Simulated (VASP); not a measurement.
```
CELL_PARAMETERS angstrom
      0.00000     2.73421     2.73421
      2.69319     0.00000     2.73421
      2.69319     2.73421     0.00000
ATOMIC_POSITIONS crystal
  Si 0.00000 0.00000 0.00000
  Si 0.25000 0.25000 0.25000
```

Method: PBE GGA, VASP's PBE PAW potentials (set 64) (plane waves; VASP). Numerical set-up: 480 eV cut-off, 8×8×8 Γ-centred mesh, Gaussian smearing of 0.050 eV, potentials Si.

### Question
Give the stress tensor in GPa (positive for a compressed cell).

### Answer

```
2.35  0.00  0.00
0.00  0.92  0.00
0.00  0.00  0.92
```
The pressure is its mean diagonal, 1.40 GPa.

The compound is Si in the diamond structure. This cell was strained or had an atom moved on purpose.
